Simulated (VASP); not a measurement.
Given:

```xyz
2
Lattice="0.0000 2.2477 2.2477 2.2477 0.0000 2.2477 2.2477 2.2477 0.0000" Properties=species:S:1:pos:R:3 pbc="T T T"
Ga     0.0000     0.0000     0.0000
N      1.1238     1.1238     1.1238
```

Computed with PBEsol GGA, VASP's PBE PAW potentials (set 64) (plane waves; VASP). Numerical set-up: 600 eV cut-off, 10×10×10 Γ-centred mesh, Gaussian smearing of 0.050 eV, potentials Ga_d N.

Each row applies one change to this cell, which was relaxed at other settings and keeps the small stress of the first row; at a fixed cut-off the stress holds a Pulay part, so it need not integrate to ΔE exactly. Stress is in GPa, positive when the cell is compressed; gaps are those on the k-mesh, and 0.00 means metallic.

| change | ΔE (meV/atom) | σxx | σyy | σzz | largest shear component, with its sign (GPa) | gap (eV) |
|---|---|---|---|---|---|---|
| none | 0.0 | -0.06 | -0.06 | -0.06 | 0.00 | 1.73 |
| isotropic strain of -0.5 % | 1.7 | 2.90 | 2.90 | 2.90 | 0.00 | 1.83 |
| uniaxial strain of +1.5 % along y | 1.9 | -2.14 | -4.07 | -2.14 | 0.00 | 1.61 |
| uniaxial strain of -0.5 % along z | 0.3 | 0.69 | 0.69 | 1.30 | 0.00 | 1.75 |

Failed runs are left out, and for metals the shear rows, which the mesh's noise covers.

The compound is GaN in the zinc blende structure, a metastable form; wurtzite is the usual one.
